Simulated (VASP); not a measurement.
Here is the system:

```
CELL_PARAMETERS angstrom
      0.00000     2.71031     2.71031
      2.71031     0.00000     2.71031
      2.71031     2.71031     0.00000
ATOMIC_POSITIONS crystal
  K  0.00000 0.00000 0.00000
  F  0.50000 0.50000 0.50000
```

All values below come from PBE GGA, VASP's PBE PAW potentials (set 64) (plane waves; VASP). Settings: 600 eV cut-off, 8×8×8 Γ-centred mesh, Gaussian smearing of 0.050 eV, potentials K_sv F.

Each row applies one change to this cell, which was relaxed at other settings and keeps the small stress of the first row; at a fixed cut-off the stress holds a Pulay part, so it need not integrate to ΔE exactly. Stress is in GPa, positive when the cell is compressed; gaps are those on the k-mesh, and 0.00 means metallic.

```csv
change,ΔE (meV/atom),σxx,σyy,σzz,"largest shear component, with its sign (GPa)",gap (eV)
none,0.0,-0.02,-0.02,-0.02,0.00,5.95
shear strain γ_xy = +4.0 %,1.4,-0.02,-0.02,-0.05,-0.54,5.92
shear strain γ_xy = -3.0 %,0.8,-0.02,-0.02,-0.04,0.41,5.93
uniaxial strain of +2.0 % along z,0.9,-0.29,-0.29,-1.08,0.00,5.84
isotropic strain of +2.0 %,…,…,…,…,…,…
shear strain γ_xz = -3.0 %,0.8,-0.02,-0.04,-0.02,0.41,5.93
shear strain γ_xz = -2.0 %,0.3,-0.02,-0.03,-0.02,0.27,5.94
```

Question: Some entries are withheld; supply them.

Answer: 
- isotropic strain of +2.0 %, ΔE (meV/atom): 4.6
- isotropic strain of +2.0 %, σxx: -1.55
- isotropic strain of +2.0 %, σyy: -1.55
- isotropic strain of +2.0 %, σzz: -1.55
- isotropic strain of +2.0 %, largest shear component, with its sign (GPa): 0.00
- isotropic strain of +2.0 %, gap (eV): 5.66

Failed runs are left out, and for metals the shear rows, which the mesh's noise covers.

The compound is KF in the rock salt structure.
